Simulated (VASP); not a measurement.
All values below come from PBE GGA, VASP's PBE PAW potentials (set 64) (plane waves; VASP).

VASP ran on this input.

File POSCAR:
```
YN
1.0
  0.0000000000   2.4400000000   2.4400000000
  2.4400000000   0.0000000000   2.4400000000
  2.4400000000   2.4400000000   0.0000000000
Y N
1 1
Direct
  0.0000000000   0.0000000000   0.0000000000
  0.5000000000   0.5000000000   0.5000000000
```

**KPOINTS**
```
Automatic mesh
0
Gamma
6 6 6
0 0 0
```

### INCAR
```
SYSTEM = YN
PREC = Normal
ENCUT = 500
EDIFF = 1E-8
NELM = 1
ALGO = Exact
LREAL = .FALSE.
LASPH = .TRUE.
ISMEAR = 0
SIGMA = 0.01
GGA = PE
LWAVE = .TRUE.
LCHARG = .FALSE.
NBANDS = 128
LOPTICS = .TRUE.
```

POTCAR, in this order: Y_sv_GW N_GW_new (PBE.64 set). Program: vasp_std. Read from the step before: WAVECAR.

What VASP printed:

### OSZICAR
```
       N       E                     dE             d eps       ncg     rms          rms(c)
DIA:   1    -0.203615109511E+02   -0.20362E+02    0.00000E+00     0   0.000E+00
   1 F= -.20361511E+02 E0= -.20361511E+02  d E =-.193406E-23
 imaginary and real dielectric function
```

**OUTCAR**
```
 val. band max:        8.1757674295   @ k =   0.0000   0.0000   0.0000

 cond. band min:       8.3376514990   @ k =   0.5000   0.5000   0.0000



 k-point     1 :       0.0000    0.0000    0.0000
  band No.  band energies     occupation
      1     -32.6174      2.00000
      2     -12.2624      2.00000
      3     -12.2624      2.00000
      4     -12.2624      2.00000
      5      -4.7273      2.00000
      6       8.1757      2.00000
      7       8.1758      2.00000
      8       8.1758      2.00000
      9      11.3086      0.00000
     10      11.3086      0.00000
     11      11.3086      0.00000
     12      12.3918      0.00000
     13      13.3045      0.00000
     14      13.3045      0.00000
     15      19.0066      0.00000
     16      31.5986      0.00000
     17      31.5986      0.00000
     18      31.5986      0.00000
     19      32.5545      0.00000
     20      32.5545      0.00000
     21      32.5545      0.00000
     22      36.0986      0.00000
     23      36.0986      0.00000
     24      36.0986      0.00000
     25      37.5322      0.00000
     26      37.5322      0.00000
     27      40.8075      0.00000
     28      40.8075      0.00000
     29      40.8076      0.00000
     30      42.5005      0.00000
     31      49.1985      0.00000
     32      49.1985      0.00000
     33      53.5748      0.00000
     34      54.7255      0.00000
     35      54.7255      0.00000
     36      54.7255      0.00000
     37      54.8950      0.00000
     38      54.8950      0.00000
     39      54.8950      0.00000
     40      58.0984      0.00000
     41      61.0444      0.00000
     42      61.0444      0.00000
     43      61.0444      0.00000
     44      64.0143      0.00000
     45      64.0143      0.00000
     46      64.0143      0.00000
     47      65.8526      0.00000
     48      65.8526      0.00000
     49      65.8526      0.00000
     50      65.9652      0.00000
     51      65.9652      0.00000
     52      65.9652      0.00000
...
```

The density is held fixed in this step, so its total energy and stress have no physical meaning.

The compound is YN in the rock salt structure. The cell was not relaxed at this level.
